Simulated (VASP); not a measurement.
# TlCrO2 (P-3m1) in VASP: single point with PBE+U

Aim: the single point of TlCrO2 with PBE+U.

All numbers are computed with VASP 6.6.1; they aren't measurements. Logs are shortened: lines on timing, memory, paths and dates and some standing lists are left out, and cuts for length are marked.

### 1 The cell of the first run

The structure is trigonal, space group P-3m1 (No. 164). Conventional cell: a = 3.067 Å, b = 3.067 Å, c = 6.394 Å, α = 90.00°, β = 90.00°, γ = 120.00°. Cr (site symmetry -3m) has 6 O at 2.03 Å within 2.7 Å. Tl (site symmetry -3m) has 6 O at 2.83 Å and 6 Tl at 3.07 Å and 2 Cr at 3.20 Å within 3.7 Å. O (site symmetry 3m) has 3 Cr at 2.03 Å and 3 O at 2.65 Å within 2.7 Å.

### 2 Single point, PBE+U, collinear spin, ferromagnetic start

File INCAR:

```
ALGO = Normal
EDIFF = 1E-6
ENCUT = 520
GGA = PE
ISIF = 2
ISMEAR = -1
ISPIN = 2
LASPH = T
LCHARG = F
LDAU = T
LDAUJ = 0 0 0
LDAUL = 2 -1 -1
LDAUPRINT = 1
LDAUTYPE = 2
LDAUU = 0.7 0 0
LMAXMIX = 4
LORBIT = 11
LREAL = F
LWAVE = F
MAGMOM = 3 0 0 0
NBANDS = 30
NELM = 150
PREC = Accurate
SIGMA = 0.06
```

File KPOINTS:

```
k-points
0
Gamma
  12 12 5
```

File POSCAR:

```
TlCrO2
1.0
    3.0671792010     -0.0000002450      0.0000000000
   -1.5335893880      2.6562552280      0.0000000000
    0.0000000000      0.0000000000      6.3942728880
Cr Tl O
1 1 2
Direct
    0.0000000000      0.0000000000      0.5000000000
    0.0000000000      0.0000000000      0.0000000000
    0.6666666670      0.3333333330      0.6541904710
    0.3333333330      0.6666666670      0.3458095290
```

Potentials or basis: VASP PAW PBE potentials, release 64 (Cr_pv, Tl_d, O).

On the command line:

```bash
> cat potpaw_PBE.64/Cr_pv/POTCAR potpaw_PBE.64/Tl_d/POTCAR potpaw_PBE.64/O/POTCAR > POTCAR
> mpirun -np 1 vasp_std > vasp.out
```

OUTCAR:

```text
EDIFF = 1E-6
   ENCUT = 520
   GGA = PE
   ISIF = 2
   ISMEAR = -1
   ISPIN = 2
   LASPH = T
   LORBIT = 11
   LREAL = F
   NELM = 150
   PREC = Accurate

 ion  position               nearest neighbor table
   1  0.000  0.000  0.500-   3 2.03   4 2.03   4 2.03   3 2.03   3 2.03   4 2.03   2 3.20   2 3.20

   2  0.000  0.000  0.000-   3 2.83   4 2.83   4 2.83   3 2.83   3 2.83   4 2.83   1 3.20   1 3.20

   3  0.667  0.333  0.654-   1 2.03   1 2.03   1 2.03   2 2.83   2 2.83   2 2.83
   4  0.333  0.667  0.346-   1 2.03   1 2.03   1 2.03   2 2.83   2 2.83   2 2.83

  LATTYP: Found a hexagonal cell.
 ALAT       =     3.0671792010
 C/A-ratio  =     2.0847405609

  Lattice vectors:

 A1 = (   3.0671792010,  -0.0000002450,   0.0000000000)
 A2 = (  -1.5335893880,   2.6562552280,   0.0000000000)
 A3 = (   0.0000000000,   0.0000000000,   6.3942728880)

Analysis of symmetry for initial positions (statically):
=====================================================================
 Subroutine PRICEL returns:
 Original cell was already a primitive cell.

 Routine SETGRP: Setting up the symmetry group for a
 hexagonal supercell.

 Subroutine GETGRP returns: Found 12 space group operations
 (whereof 12 operations were pure point group operations)
 out of a pool of 24 trial point group operations.

The static configuration has the point symmetry D_3d.

Analysis of symmetry for dynamics (positions and initial velocities):
=====================================================================
 Subroutine PRICEL returns:
 Original cell was already a primitive cell.

 Routine SETGRP: Setting up the symmetry group for a
 hexagonal supercell.

 Subroutine GETGRP returns: Found 12 space group operations
[... 184 lines left out ...]

  o =  0.0620  v =  0.0000  0.0000  0.0000  0.0000  0.0000 -0.2018 -0.6469  0.0000  0.1834  0.7121      0.0000  0.0000  0.0000  0.0000  0.0000  0.0000  0.0000  0.0000  0.0000  0.0000
  o =  0.0620  v =  0.0000  0.0000  0.0000  0.0000  0.0000 -0.7121  0.1834 -0.0000  0.6469 -0.2018      0.0000  0.0000  0.0000  0.0000  0.0000  0.0000  0.0000  0.0000  0.0000  0.0000
  o =  0.0626  v =  0.0000  0.0000  0.0000  0.0000  0.0000  0.0000 -0.0000 -1.0000 -0.0000  0.0000      0.0000  0.0000  0.0000  0.0000  0.0000  0.0000  0.0000  0.0000  0.0000  0.0000
  o =  0.2362  v =  0.0000  0.0000  0.0000  0.0000  0.0000  0.1834 -0.7121  0.0000  0.2018 -0.6469      0.0000  0.0000  0.0000  0.0000  0.0000  0.0000  0.0000  0.0000  0.0000  0.0000
  o =  0.2362  v =  0.0000  0.0000  0.0000  0.0000  0.0000 -0.6469 -0.2018  0.0000 -0.7121 -0.1834      0.0000  0.0000  0.0000  0.0000  0.0000  0.0000  0.0000  0.0000  0.0000  0.0000
  o =  0.3444  v =  0.1748 -0.7386 -0.0000  0.2094 -0.6165  0.0000  0.0000  0.0000  0.0000  0.0000      0.0000  0.0000  0.0000  0.0000  0.0000  0.0000  0.0000  0.0000  0.0000  0.0000
  o =  0.3444  v = -0.6165 -0.2094 -0.0000 -0.7386 -0.1748  0.0000  0.0000  0.0000  0.0000  0.0000      0.0000  0.0000  0.0000  0.0000  0.0000  0.0000  0.0000  0.0000  0.0000  0.0000
  o =  0.8591  v = -0.0000  0.0000 -1.0000  0.0000 -0.0000  0.0000  0.0000  0.0000  0.0000  0.0000      0.0000  0.0000  0.0000  0.0000  0.0000  0.0000  0.0000  0.0000  0.0000  0.0000
  o =  0.9174  v =  0.2094  0.6165  0.0000 -0.1748 -0.7386  0.0000  0.0000  0.0000  0.0000  0.0000      0.0000  0.0000  0.0000  0.0000  0.0000  0.0000  0.0000  0.0000  0.0000  0.0000
  o =  0.9174  v =  0.7386 -0.1748 -0.0000 -0.6165  0.2094  0.0000  0.0000  0.0000  0.0000  0.0000      0.0000  0.0000  0.0000  0.0000  0.0000  0.0000  0.0000  0.0000  0.0000  0.0000

 number of electron      37.0000006 magnetization       2.8310246

 Free energy of the ion-electron system (eV)
  ---------------------------------------------------
  ext. energy  EPLUGINS =         0.00000000
  ---------------------------------------------------
  free energy    TOTEN  =       -26.57087538 eV

  energy without entropy =      -26.55601596  energy(sigma->0) =      -26.56344567

 E-fermi :   7.1806     XC(G=0): -11.5723

 val. band max:        7.1788997455   @ k =   0.0000   0.0000   0.0000
 cond. band min:       7.1884635325   @ k =   0.0833   0.0000   0.2000
 fundamental gap:      0.0095637870
 Fermi energy:         7.1805552384

 spin component 1

 k-point     1 :       0.0000    0.0000    0.0000
  band No.  band energies     occupation
      1     -37.1059      1.00000
      2     -37.0029      1.00000
      3     -37.0029      1.00000
      4     -11.9061      1.00000
      5     -10.4271      1.00000
      6      -5.1094      1.00000
[... 1577 lines left out ...]
     29      20.3686      0.00000
     30      22.1814      0.00000

 [... further k-points ...]
[... 5 lines left out ...]
  --------------------------------------------------------------------------------------
  -------------------------------------------------------------------------------------
  Total        0.9458279      0.9458279      2.3860804      0.0000000      0.0000000      0.0000000
  in kB       29.0885854     29.0885854     73.3830173      0.0000000      0.0000000      0.0000000
  external PRESSURE =      43.8533960 kB  Pullay stress =       0.0000000 kB

 VOLUME and BASIS-vectors are now :
 -----------------------------------------------------------------------------
  energy-cutoff  :      520.00
  volume of cell :       52.10
      direct lattice vectors                 reciprocal lattice vectors
     3.067179201 -0.000000245  0.000000000     0.326032482  0.188234906  0.000000000
    -1.533589388  2.656255228  0.000000000     0.000000030  0.376469865  0.000000000
     0.000000000  0.000000000  6.394272888     0.000000000  0.000000000  0.156389947

 POSITION                                       TOTAL-FORCE (eV/Angst)
 -----------------------------------------------------------------------------------
      0.00000      0.00000      3.19714        -0.000000      0.000000      0.000000
      0.00000      0.00000      0.00000        -0.000000      0.000000      0.000000
      1.53359      0.88542      4.18307        -0.000000      0.000000     -0.325698
      0.00000      1.77084      2.21120         0.000000     -0.000000      0.325698
 -----------------------------------------------------------------------------------
    total drift:                               -0.000000      0.000000     -0.000000

  FREE ENERGIE OF THE ION-ELECTRON SYSTEM (eV)
  ---------------------------------------------------
  free  energy   TOTEN  =       -26.5708753756 eV

  energy  without entropy=      -26.5560159637  energy(sigma->0) =      -26.56344567

 total charge

# of ion       s       p       d       tot
------------------------------------------
    1        0.288   6.320   4.011  10.620
    2        1.236   0.325   9.683  11.243
    3        1.566   3.426   0.000   4.992
    4        1.566   3.426   0.000   4.992
--------------------------------------------------
tot          4.657  13.497  13.695  31.848

 magnetization (x)

# of ion       s       p       d       tot
------------------------------------------
    1        0.031   0.028   2.720   2.779
    2        0.001   0.001   0.003   0.005
    3       -0.001  -0.030   0.000  -0.032
    4       -0.001  -0.030   0.000  -0.032
--------------------------------------------------
tot          0.030  -0.032   2.723   2.721
```

OSZICAR:

```text
N       E                     dE             d eps       ncg     rms          rms(c)
DAV:   1     0.338116471349E+03    0.33812E+03   -0.20180E+04  9792   0.130E+03
DAV:   2    -0.119388923995E+02   -0.35006E+03   -0.33297E+03 10358   0.375E+02
DAV:   3    -0.326547208499E+02   -0.20716E+02   -0.20473E+02 11388   0.952E+01
DAV:   4    -0.328904564528E+02   -0.23574E+00   -0.23484E+00 11242   0.104E+01
DAV:   5    -0.328938138001E+02   -0.33573E-02   -0.33448E-02 10640   0.129E+00    0.243E+01
DAV:   6    -0.344845912835E+02   -0.15908E+01   -0.97789E+01 11522   0.569E+01    0.377E+01
DAV:   7    -0.266425541834E+02    0.78420E+01   -0.61680E+01 10984   0.663E+01    0.110E+01
DAV:   8    -0.266581999871E+02   -0.15646E-01   -0.30658E+00 10884   0.103E+01    0.535E+00
DAV:   9    -0.265625939823E+02    0.95606E-01   -0.81898E-01 12282   0.727E+00    0.341E+00
DAV:  10    -0.265766901380E+02   -0.14096E-01   -0.13759E-01 10602   0.251E+00    0.171E+00
DAV:  11    -0.265698776598E+02    0.68125E-02   -0.58989E-02 11016   0.139E+00    0.659E-01
DAV:  12    -0.265707709589E+02   -0.89330E-03   -0.37010E-03 11078   0.380E-01    0.373E-01
DAV:  13    -0.265708319276E+02   -0.60969E-04   -0.10910E-03 10990   0.286E-01    0.153E-01
DAV:  14    -0.265708631172E+02   -0.31190E-04   -0.46107E-04 11166   0.164E-01    0.422E-02
DAV:  15    -0.265708747369E+02   -0.11620E-04   -0.58367E-05 10654   0.461E-02    0.207E-02
DAV:  16    -0.265708753756E+02   -0.63872E-06   -0.80551E-06 10920   0.222E-02
   1 F= -.26570875E+02 E0= -.26563446E+02  d E =-.148594E-01  mag=     2.8329
```

Wall time 2.5 min (1 thread of Intel Xeon Platinum 8375C at 2.90GHz (Ice Lake), shared host); peak memory 0.33 GiB.

Results:

```yaml
Free_energy: -26.5709 eV
Pressure: 4.4 GPa
Largest_force: 0.326 eV/Å
Net_moment: 2.83 μB per cell
Site_moments: Cr +2.78; Tl +0.01; O -0.03 μB
Valence_electrons_inside_the_program's_atomic_spheres: Cr 10.62; Tl 11.24; O 4.99
```

Forces in eV/Å, atoms in the order of the input:
```
Cr   0.000  0.000  0.000
Tl   0.000  0.000  0.000
O    0.000  0.000 -0.326
O    0.000  0.000  0.326
```

Eigenvalues of the final occupation matrices:
```tsv
site	spin	trace	eigenvalues
site 1 d	1	3.38	0.34 0.34 0.86 0.92 0.92
site 1 d	2	0.66	0.06 0.06 0.06 0.24 0.24
```

Caveat: the cell stands under pressure; an empty level that is flat over the whole mesh marks a ghost state of the potentials, not a band; spin-orbit coupling is left out, which moves the levels of the heavy elements; a cell with one magnetic atom can't hold antiferromagnetic order, which such compounds often take.
